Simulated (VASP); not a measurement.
OSZICAR of a VASP run on Cd$_{32}$Te$_{31}$:

OSZICAR:
```
...
RMM:   7    -0.150792332453E+03   -0.29739E-04   -0.10468E-03   684   0.458E-02    0.352E-02
RMM:   8    -0.150792369184E+03   -0.36731E-04   -0.24823E-04   621   0.226E-02    0.243E-02
RMM:   9    -0.150792375761E+03   -0.65771E-05   -0.35160E-05   468   0.862E-03
   3 F= -.15079238E+03 E0= -.15079238E+03  d E =-.571949E+00
       N       E                     dE             d eps       ncg     rms          rms(c)
DAV:   1    -0.150788597750E+03    0.37714E-02   -0.16231E+01   720   0.498E+00    0.682E-01
RMM:   2    -0.150796981885E+03   -0.83841E-02   -0.99770E-02   680   0.467E-01    0.160E-01
RMM:   3    -0.150798233972E+03   -0.12521E-02   -0.14609E-02   680   0.179E-01    0.139E-01
RMM:   4    -0.150798246351E+03   -0.12380E-04   -0.21753E-03   681   0.695E-02    0.900E-02
RMM:   5    -0.150798279715E+03   -0.33364E-04   -0.61410E-04   677   0.361E-02    0.240E-02
RMM:   6    -0.150798291904E+03   -0.12189E-04   -0.12625E-04   558   0.147E-02    0.156E-02
RMM:   7    -0.150798296129E+03   -0.42257E-05   -0.21771E-05   442   0.660E-03
   4 F= -.15079830E+03 E0= -.15079830E+03  d E =-.577869E+00
       N       E                     dE             d eps       ncg     rms          rms(c)
DAV:   1    -0.150821253417E+03   -0.22962E-01   -0.26474E+02   688   0.175E+01    0.204E+00
RMM:   2    -0.150973958864E+03   -0.15271E+00   -0.16666E+00   680   0.178E+00    0.677E-01
RMM:   3    -0.150990781167E+03   -0.16822E-01   -0.18417E-01   680   0.567E-01    0.506E-01
RMM:   4    -0.150992047867E+03   -0.12667E-02   -0.27474E-02   694   0.217E-01    0.466E-01
RMM:   5    -0.150991080353E+03    0.96751E-03   -0.57646E-03   680   0.104E-01    0.152E-01
RMM:   6    -0.150991304873E+03   -0.22452E-03   -0.18022E-03   682   0.545E-02    0.107E-01
RMM:   7    -0.150991188670E+03    0.11620E-03   -0.62955E-04   638   0.309E-02    0.243E-02
RMM:   8    -0.150991214050E+03   -0.25379E-04   -0.12900E-04   544   0.152E-02    0.260E-02
RMM:   9    -0.150991212882E+03    0.11673E-05   -0.27814E-05   441   0.728E-03
   5 F= -.15099121E+03 E0= -.15099121E+03  d E =-.192917E+00
       N       E                     dE             d eps       ncg     rms          rms(c)
DAV:   1    -0.147403857547E+03    0.35874E+01   -0.27912E+03   688   0.624E+01    0.177E+01
RMM:   2    -0.151230548001E+03   -0.38267E+01   -0.42955E+01   680   0.146E+01    0.898E+00
RMM:   3    -0.151289808234E+03   -0.59260E-01   -0.18988E+00   681   0.226E+00    0.548E+00
RMM:   4    -0.151280086744E+03    0.97215E-02   -0.26433E-01   693   0.779E-01    0.365E+00
RMM:   5    -0.151271903483E+03    0.81833E-02   -0.71313E-02   680   0.399E-01    0.126E+00
RMM:   6    -0.151272189308E+03   -0.28582E-03   -0.24221E-02   689   0.217E-01    0.186E-01
RMM:   7    -0.151272405043E+03   -0.21573E-03   -0.36281E-03   698   0.942E-02    0.914E-02
RMM:   8    -0.151272389412E+03    0.15631E-04   -0.85900E-04   684   0.417E-02    0.724E-02
RMM:   9    -0.151272364684E+03    0.24728E-04   -0.19035E-04   568   0.201E-02    0.303E-02
RMM:  10    -0.151272361983E+03    0.27005E-05   -0.67387E-05   515   0.114E-02
   6 F= -.15127236E+03 E0= -.15127236E+03  d E =-.474066E+00
       N       E                     dE             d eps       ncg     rms          rms(c)
DAV:   1    -0.151133537027E+03    0.13883E+00   -0.38270E+02   704   0.264E+01    0.382E+00
RMM:   2    -0.151409094993E+03   -0.27556E+00   -0.30857E+00   680   0.286E+00    0.977E-01
RMM:   3    -0.151445462477E+03   -0.36367E-01   -0.37626E-01   680   0.970E-01    0.751E-01
RMM:   4    -0.151449399537E+03   -0.39371E-02   -0.58435E-02   691   0.382E-01    0.694E-01
RMM:   5    -0.151448946199E+03    0.45334E-03   -0.12081E-02   683   0.179E-01    0.167E-01
RMM:   6    -0.151449303518E+03   -0.35732E-03   -0.24635E-03   702   0.756E-02    0.848E-02
RMM:   7    -0.151449216278E+03    0.87240E-04   -0.64131E-04   682   0.378E-02    0.427E-02
RMM:   8    -0.151449234026E+03   -0.17747E-04   -0.17615E-04   639   0.198E-02    0.256E-02
RMM:   9    -0.151449232159E+03    0.18670E-05   -0.25251E-05   458   0.805E-03
   7 F= -.15144923E+03 E0= -.15144923E+03  d E =-.176870E+00
       N       E                     dE             d eps       ncg     rms          rms(c)
DAV:   1    -0.151433590615E+03    0.15643E-01   -0.41112E+01   712   0.854E+00    0.116E+00
RMM:   2    -0.151458611070E+03   -0.25020E-01   -0.28794E-01   680   0.825E-01    0.230E-01
RMM:   3    -0.151462745332E+03   -0.41343E-02   -0.41914E-02   681   0.318E-01    0.218E-01
RMM:   4    -0.151463076342E+03   -0.33101E-03   -0.61620E-03   688   0.124E-01    0.186E-01
RMM:   5    -0.151463060710E+03    0.15632E-04   -0.14883E-03   683   0.615E-02    0.338E-02
RMM:   6    -0.151463086011E+03   -0.25301E-04   -0.26406E-04   616   0.233E-02    0.209E-02
RMM:   7    -0.151463087031E+03   -0.10203E-05   -0.67326E-05   508   0.117E-02
   8 F= -.15146309E+03 E0= -.15146309E+03  d E =-.190725E+00
       N       E                     dE             d eps       ncg     rms          rms(c)
DAV:   1    -0.151439153160E+03    0.23933E-01   -0.11485E+02   680   0.161E+01    0.177E+00
RMM:   2    -0.151504589011E+03   -0.65436E-01   -0.74959E-01   680   0.151E+00    0.421E-01
RMM:   3    -0.151514253876E+03   -0.96649E-02   -0.10475E-01   681   0.556E-01    0.382E-01
RMM:   4    -0.151514698624E+03   -0.44475E-03   -0.15200E-02   681   0.213E-01    0.309E-01
RMM:   5    -0.151514531265E+03    0.16736E-03   -0.49194E-03   681   0.116E-01    0.624E-02
RMM:   6    -0.151514582361E+03   -0.51096E-04   -0.85919E-04   706   0.416E-02    0.421E-02
RMM:   7    -0.151514581107E+03    0.12539E-05   -0.20048E-04   666   0.209E-02    0.313E-02
RMM:   8    -0.151514585686E+03   -0.45792E-05   -0.38446E-05   499   0.955E-03
   9 F= -.15151459E+03 E0= -.15151459E+03  d E =-.514987E-01
       N       E                     dE             d eps       ncg     rms          rms(c)
DAV:   1    -0.151513328240E+03    0.12529E-02   -0.74639E+00   712   0.407E+00    0.441E-01
RMM:   2    -0.151517404982E+03   -0.40767E-02   -0.47032E-02   680   0.368E-01    0.993E-02
RMM:   3    -0.151518035263E+03   -0.63028E-03   -0.67821E-03   680   0.141E-01    0.964E-02
RMM:   4    -0.151518052733E+03   -0.17470E-04   -0.98878E-04   681   0.538E-02    0.665E-02
RMM:   5    -0.151518056336E+03   -0.36031E-05   -0.28428E-04   677   0.281E-02    0.143E-02
RMM:   6    -0.151518060346E+03   -0.40103E-05   -0.61868E-05   526   0.109E-02
  10 F= -.15151806E+03 E0= -.15151806E+03  d E =-.549733E-01
       N       E                     dE             d eps       ncg     rms          rms(c)
DAV:   1    -0.151517799947E+03    0.25639E-03   -0.10076E+00   712   0.150E+00    0.156E-01
RMM:   2    -0.151518356155E+03   -0.55621E-03   -0.63406E-03   680   0.135E-01    0.365E-02
RMM:   3    -0.151518441527E+03   -0.85371E-04   -0.91006E-04   681   0.517E-02    0.388E-02
RMM:   4    -0.151518443246E+03   -0.17192E-05   -0.13168E-04   659   0.196E-02    0.257E-02
RMM:   5    -0.151518444476E+03   -0.12305E-05   -0.40229E-05   487   0.105E-02
  11 F= -.15151844E+03 E0= -.15151844E+03  d E =-.553574E-01
       N       E                     dE             d eps       ncg     rms          rms(c)
DAV:   1    -0.151507019040E+03    0.11424E-01   -0.42022E+01   680   0.100E+01    0.107E+00
RMM:   2    -0.151528045990E+03   -0.21027E-01   -0.24858E-01   680   0.892E-01    0.234E-01
RMM:   3    -0.151531223934E+03   -0.31779E-02   -0.35504E-02   680   0.336E-01    0.203E-01
RMM:   4    -0.151531266124E+03   -0.42190E-04   -0.51141E-03   681   0.128E-01    0.154E-01
RMM:   5    -0.151531221350E+03    0.44774E-04   -0.16169E-03   680   0.682E-02    0.338E-02
RMM:   6    -0.151531236770E+03   -0.15420E-04   -0.29936E-04   673   0.252E-02    0.283E-02
RMM:   7    -0.151531241347E+03   -0.45769E-05   -0.62637E-05   564   0.121E-02
  12 F= -.15153124E+03 E0= -.15153124E+03  d E =-.127969E-01
       N       E                     dE             d eps       ncg     rms          rms(c)
DAV:   1    -0.151531156970E+03    0.79800E-04   -0.12787E-01   736   0.551E-01    0.627E-02
RMM:   2    -0.151531219505E+03   -0.62535E-04   -0.74386E-04   680   0.484E-02    0.140E-02
RMM:   3    -0.151531228809E+03   -0.93041E-05   -0.10571E-04   603   0.183E-02    0.101E-02
RMM:   4    -0.151531228845E+03   -0.36169E-07   -0.15364E-05   393   0.684E-03
  13 F= -.15153123E+03 E0= -.15153123E+03  d E =-.127844E-01
       N       E                     dE             d eps       ncg     rms          rms(c)
DAV:   1    -0.151531226115E+03    0.26942E-05   -0.31942E-02   708   0.275E-01    0.299E-02
RMM:   2    -0.151531242155E+03   -0.16040E-04   -0.18632E-04   671   0.243E-02    0.636E-03
RMM:   3    -0.151531244597E+03   -0.24414E-05   -0.27249E-05   428   0.930E-03    0.552E-03
RMM:   4    -0.151531244568E+03    0.28609E-07   -0.39094E-06   356   0.331E-03
  14 F= -.15153124E+03 E0= -.15153124E+03  d E =-.128001E-01
       N       E                     dE             d eps       ncg     rms          rms(c)
DAV:   1    -0.151530881927E+03    0.36267E-03   -0.53465E+00   680   0.364E+00    0.381E-01
RMM:   2    -0.151533939792E+03   -0.30579E-02   -0.35092E-02   680   0.331E-01    0.840E-02
RMM:   3    -0.151534401166E+03   -0.46137E-03   -0.49879E-03   680   0.127E-01    0.831E-02
RMM:   4    -0.151534414097E+03   -0.12931E-04   -0.74225E-04   682   0.487E-02    0.590E-02
RMM:   5    -0.151534414855E+03   -0.75742E-06   -0.22045E-04   680   0.254E-02    0.124E-02
RMM:   6    -0.151534417774E+03   -0.29196E-05   -0.44776E-05   491   0.968E-03
  15 F= -.15153442E+03 E0= -.15153442E+03  d E =-.317321E-02
```

Question: Which electronic solver shows in the log?

Answer: Each ionic step shown in full opens with a blocked Davidson iteration (DAV) and goes on with RMM-DIIS (RMM). The INCAR had ALGO = Fast.

Question: Can the final energy be trusted as converged?

Answer: The calculation finished and met its thresholds. It stopped with EDIFF = 1E-5, NELM = 100, NSW = 60 and EDIFFG = -0.03 after 15 ionic steps (PBE GGA, plane waves, VASP's PBE PAW potentials (set 64)). The cell is charged, with a uniform compensating background. The supercell is sampled at Γ alone, which is coarse: total energies, pressure and levels can be off, energies of defects by several tenths of an eV.

The cell is a supercell with a defect, built from CdTe (zinc blende): vac_Te, charge +2. The run is not spin-polarised, so no state with unpaired spins was tried.
